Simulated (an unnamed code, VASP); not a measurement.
## B2Pd: VASP beside the unnamed code

File INCAR:

```
  PREC = Accurate
  ENCUT = 600
  EDIFF = 1E-6
  ISMEAR = -1
  SIGMA = 0.1271
  LREAL = False
  LASPH = True
  NELM = 150
  ALGO = Normal
  ISIF = 3
  LWAVE = False
  LCHARG = False
  LNONCOLLINEAR = True
  MAGMOM = 0 0 0 0 0 0 0 0 1
  LORBIT = 11
  LSORBIT = True
  GGA_COMPAT = False
  LORBMOM = True
  LMAXMIX = 4
  GGA = PE
  IBRION = 2
  NSW = 80
  EDIFFG = -0.03
```

KPOINTS

```
Automatic mesh
0
Gamma
  7 7 5
```

File POSCAR:

```
B2Pd
1.0
    3.0107347900      0.0000000000      0.0000000000
   -1.5053668900      2.6073732900      0.0000000000
    0.0000000000      0.0000000000      3.3750916500
B Pd
2 1
Direct
    0.3333000000      0.6667000000      0.5000000000
    0.6666000000      0.3333000000      0.5000000000
    0.0000000000      0.0000000000      0.0000000000
```

Input for the unnamed code:

```yaml
crystal:
  lattice:
    - [3.01073479, 0.0, 0.0]
    - [-1.50536689, 2.60737329, 0.0]
    - [0.0, 0.0, 3.37509165]
  atoms:
    - { symbol: B, position: [0.3333, 0.6667, 0.5] }
    - { symbol: B, position: [0.6666, 0.3333, 0.5] }
    - { symbol: Pd, position: [0.0, 0.0, 0.0], spin: 1, spin_axis: [0.0, 0.0, 1.0] }
  symmetry: { tolerance: 0.0003 }
kpoints:
  mp_grid: { grid: [7, 7, 5], shift: [0, 0, 0] }
magnetization:
  noncollinear: true
  spin_orbit: true
scf:
  occupations: { method: fermi_dirac, width: 0.1271 }
  lower_state_search: "off"
hamiltonian:
  pseudopotentials: { kind: paw_fr }
  xc: pbe
basis:
  ecutwfc: 420
  fft_grid_basis: typed
relax:
  max_steps: 60
  cell: { p_target: 0.0 }
  f_tol: 0.03
output:
  forces: true
  stress: true
  eigenvalues: true
  bader: true
  populations: true
  elf: true
  write_potential: true
  volumetric_format: npy
  dos:
    e_range: [-12, 8]
    de: 0.05
    projected: { site_lists: { B: [B], Pd: [Pd] } }
    method: { smearing: { sigma: 0.1, scheme: gaussian } }
  write_density: true
checkpoint:
  read: saved_state
```

The cell was built by a generator and needn't be a form met in nature.

Alike in both runs: task relaxation of cell and atoms; functional PBE; k mesh 7 × 7 × 5; occupations fermi-dirac, width 0.1271 eV; non-collinear spin, spin-orbit coupling.

```csv
,VASP,unnamed code
version,VASP 6.6.1,unnamed code
potentials or method,"VASP PAW PBE potentials, release 64 (B, Pd)",PAW plane waves
plane-wave cutoff (eV),600,420
valence electrons in the cell,16,24
```

The unnamed code gave:

| Property | Result |
| --- | --- |
| net moment per atom (μB) | 0.00 |
| relaxed volume (Å³/atom) | 9.60 |
| relaxed cell length with the largest relative difference (Å) | 3.607 |
| energy change over the relaxation (meV/atom) | -41 |

Question: What did VASP give for the same quantities?

Answer: net moment per atom (μB): 0.00; relaxed volume (Å³/atom): 9.58; relaxed cell length with the largest relative difference (Å): 3.603; energy change over the relaxation (meV/atom): -41.

The two sets of potentials don't hold the same shells in valence. The unnamed code warned: «seeded_moment_not_kept».

Caveats: the k mesh is coarse (spacing up to 0.37 Å⁻¹), so the values aren't converged.
